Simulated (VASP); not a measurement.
Output of a VASP run:

File OUTCAR:
```
 ion  position               nearest neighbor table
   1  0.750  0.250  0.750-   5 2.01   6 2.01   4 3.28   2 3.28   3 3.28   3 3.28   4 3.28   2 3.28
                             3 3.28   3 3.28   2 3.28   4 3.28   4 3.28   2 3.28
   2  0.250  0.750  0.750-   5 2.01   6 2.01   4 3.28   1 3.28   3 3.28   3 3.28   4 3.28   1 3.28
                             4 3.28   4 3.28   1 3.28   3 3.28   3 3.28   1 3.28
   3  0.750  0.750  0.250-   5 2.01   6 2.01   4 3.28   1 3.28   2 3.28   1 3.28   2 3.28   1 3.28
                             4 3.28   1 3.28   2 3.28   4 3.28   2 3.28   4 3.28
   4  0.250  0.250  0.250-   5 2.01   6 2.01   3 3.28   1 3.28   2 3.28   1 3.28   2 3.28   2 3.28
                             3 3.28   2 3.28   1 3.28   3 3.28   1 3.28   3 3.28
   5  0.000  0.000  0.000-   1 2.01   2 2.01   3 2.01   4 2.01
   6  0.500  0.500  0.500-   1 2.01   2 2.01   3 2.01   4 2.01
  LATTYP: Found a simple cubic cell.
 ALAT       =     4.6397837844
 Subroutine PRICEL returns:
 Original cell was already a primitive cell.
 Subroutine GETGRP returns: Found 48 space group operations
The static configuration has the point symmetry T_d .
 The point group associated with its full space group is O_h .
The dynamic configuration has the point symmetry T_d .
 Subroutine INISYM returns: Found 48 space group operations
 Subroutine IBZKPT returns following result:
 Found     56 irreducible k-points:

 Following reciprocal coordinates:
            Coordinates               Weight
  0.000000  0.000000  0.000000      1.000000
  0.090909  0.000000  0.000000      6.000000
  0.181818  0.000000  0.000000      6.000000
  0.272727  0.000000  0.000000      6.000000
  0.363636  0.000000  0.000000      6.000000
  0.454545  0.000000  0.000000      6.000000
  0.090909  0.090909  0.000000     12.000000
  0.181818  0.090909  0.000000     24.000000
  0.272727  0.090909  0.000000     24.000000
  0.363636  0.090909  0.000000     24.000000
  0.454545  0.090909  0.000000     24.000000
  0.181818  0.181818  0.000000     12.000000
  0.272727  0.181818  0.000000     24.000000
  0.363636  0.181818  0.000000     24.000000
  0.454545  0.181818  0.000000     24.000000
  0.272727  0.272727  0.000000     12.000000
  0.363636  0.272727  0.000000     24.000000
  0.454545  0.272727  0.000000     24.000000
  0.363636  0.363636  0.000000     12.000000
  0.454545  0.363636  0.000000     24.000000
  0.454545  0.454545  0.000000     12.000000
  0.090909  0.090909  0.090909      8.000000
  0.181818  0.090909  0.090909     24.000000
  0.272727  0.090909  0.090909     24.000000
  0.363636  0.090909  0.090909     24.000000
  0.454545  0.090909  0.090909     24.000000
  0.181818  0.181818  0.090909     24.000000
  0.272727  0.181818  0.090909     48.000000
  0.363636  0.181818  0.090909     48.000000
  0.454545  0.181818  0.090909     48.000000
  0.272727  0.272727  0.090909     24.000000
  0.363636  0.272727  0.090909     48.000000
  0.454545  0.272727  0.090909     48.000000
  0.363636  0.363636  0.090909     24.000000
  0.454545  0.363636  0.090909     48.000000
  0.454545  0.454545  0.090909     24.000000
  0.181818  0.181818  0.181818      8.000000
  0.272727  0.181818  0.181818     24.000000
  0.363636  0.181818  0.181818     24.000000
  0.454545  0.181818  0.181818     24.000000
   k-points           NKPTS =     56   k-points in BZ     NKDIM =     56   number of bands    NBANDS=     99
   number of dos      NEDOS =   1001   number of ions     NIONS =      6
   total plane-waves  NPLWV =  46656
   dimension x,y,z NGX =    36 NGY =   36 NGZ =   36
   dimension x,y,z NGXF=    72 NGYF=   72 NGZF=   72
   ions per type =               4   2
   PREC   = accura    normal or accurate (medium, high low for compatibility)
   ISTART =      0    job   : 0-new  1-cont  2-samecut
   ICHARG =      2    charge: 1-file 2-atom 10-const
   ISPIN  =      1    spin polarized calculation?
   LNONCOLLINEAR =      F non collinear calculations
   LSORBIT =      F    spin-orbit coupling
   INIWAV =      1    electr: 0-lowe 1-rand  2-diag
   ENCUT  =  520.0 eV  38.22 Ry    6.18 a.u.   8.63  8.63  8.63*2*pi/ulx,y,z
   NELM   =    100;   NELMIN=  2; NELMDL= -5     # of ELM steps
...
```

OSZICAR:
```
       N       E                     dE             d eps       ncg     rms          rms(c)
DAV:   1     0.463755272298E+03    0.46376E+03   -0.21960E+04 11088   0.552E+02
DAV:   2     0.557602184579E+01   -0.45818E+03   -0.39112E+03 12240   0.185E+02
DAV:   3    -0.304060499130E+02   -0.35982E+02   -0.35048E+02 13073   0.541E+01
DAV:   4    -0.306526665567E+02   -0.24662E+00   -0.24641E+00 12920   0.423E+00
DAV:   5    -0.306543847509E+02   -0.17182E-02   -0.17177E-02 14512   0.343E-01    0.245E+01
DAV:   6    -0.270431740141E+02    0.36112E+01   -0.22763E+00 12832   0.125E+01    0.148E+01
DAV:   7    -0.267504243834E+02    0.29275E+00   -0.10149E+00 12992   0.371E+00    0.994E+00
DAV:   8    -0.266834826739E+02    0.66942E-01   -0.14213E-01 13384   0.999E-01    0.123E+00
DAV:   9    -0.266820567565E+02    0.14259E-02   -0.55360E-03 13093   0.189E-01    0.182E-01
DAV:  10    -0.266820143986E+02    0.42358E-04   -0.16167E-04 13365   0.315E-02    0.107E-01
DAV:  11    -0.266819993711E+02    0.15028E-04   -0.26002E-05 12831   0.159E-02    0.987E-03
DAV:  12    -0.266819987688E+02    0.60227E-06   -0.11056E-06 13069   0.271E-03    0.640E-03
DAV:  13    -0.266819986526E+02    0.11623E-06   -0.23117E-07 12524   0.146E-03    0.109E-03
DAV:  14    -0.266819986552E+02   -0.26248E-08   -0.61962E-09  7749   0.229E-04
   1 F= -.26681999E+02 E0= -.26681999E+02  d E =-.921021E-15
 imaginary and real dielectric function
```

File OUTCAR:
```
------------------------ aborting loop because EDIFF is reached ----------------------------------------
  FORCE on cell =-STRESS in cart. coord.  units (eV):
  Direction    XX          YY          ZZ          XY          YZ          ZX
  --------------------------------------------------------------------------------------
  Total       -0.0544842     -0.0544842     -0.0544842      0.0000000     -0.0000000      0.0000000
  in kB       -0.8739526     -0.8739526     -0.8739526      0.0000000     -0.0000000      0.0000000
  external PRESSURE =      -0.8739526 kB  Pullay stress =       0.0000000 kB
  volume of cell :       99.88
      direct lattice vectors                 reciprocal lattice vectors
     4.639783784  0.000000000  0.000000000     0.215527285  0.000000000  0.000000000
     0.000000000  4.639783784  0.000000000     0.000000000  0.215527285  0.000000000
     0.000000000  0.000000000  4.639783784     0.000000000  0.000000000  0.215527285
  FREE ENERGIE OF THE ION-ELECTRON SYSTEM (eV)
  ---------------------------------------------------
  free  energy   TOTEN  =       -26.6819986552 eV

  energy  without entropy=      -26.6819986552  energy(sigma->0) =      -26.68199866

 plasma frequency squared (from intraband transitions) (eV^2)
  --------------------------------------------------------------------------------------
       0.000       0.000      -0.000
      -0.000       0.000       0.000
      -0.000      -0.000       0.000

 plasma frequency squared (from interband transitions, int dw w eps(2)(w)) (eV^2)
  --------------------------------------------------------------------------------------
     556.302       0.000      -0.000       0.000      -0.000       0.000
      -0.000      -0.000     556.302       0.000      -0.000      -0.000
      -0.000      -0.000      -0.000       0.000     556.302       0.000
```
(Selected blocks of OUTCAR.)

File POSCAR:
```
Ag2O
1
    4.6397837844     0.0000000000     0.0000000000
    0.0000000000     4.6397837844     0.0000000000
    0.0000000000     0.0000000000     4.6397837844
Ag O
4 2
Direct
  0.7500000000   0.2500000000   0.7500000000
  0.2500000000   0.7500000000   0.7500000000
  0.7500000000   0.7500000000   0.2500000000
  0.2500000000   0.2500000000   0.2500000000
  0.0000000000   0.0000000000   0.0000000000
  0.5000000000   0.5000000000   0.5000000000
```

Q: Write an INCAR and KPOINTS that could have produced this output.

A: One answer among several that fit: the input of the run itself, LDA (Ceperley-Alder, Perdew-Zunger), plane waves, VASP's LDA PAW potentials (set 64).

**INCAR**
```
SYSTEM = Ag2O
PREC = Accurate
ENCUT = 520
EDIFF = 1E-7
NELM = 100
ALGO = Normal
LREAL = .FALSE.
LASPH = .TRUE.
ISMEAR = 0
SIGMA = 0.01
LMAXMIX = 4
LWAVE = .FALSE.
LCHARG = .FALSE.
LOPTICS = .TRUE.
NBANDS = 99
NEDOS = 1001
CSHIFT = 0.1
```

File KPOINTS:
```
Automatic mesh
0
Gamma
11 11 11
0 0 0
```

POTCAR, in this order: Ag O (LDA.64 set). Program: vasp_std.

The dielectric response may not be converged in the k-mesh; for small gaps it tends to come out too large.

The compound is Ag2O in the cuprite structure. It was relaxed first, which changed the volume by -6 %.
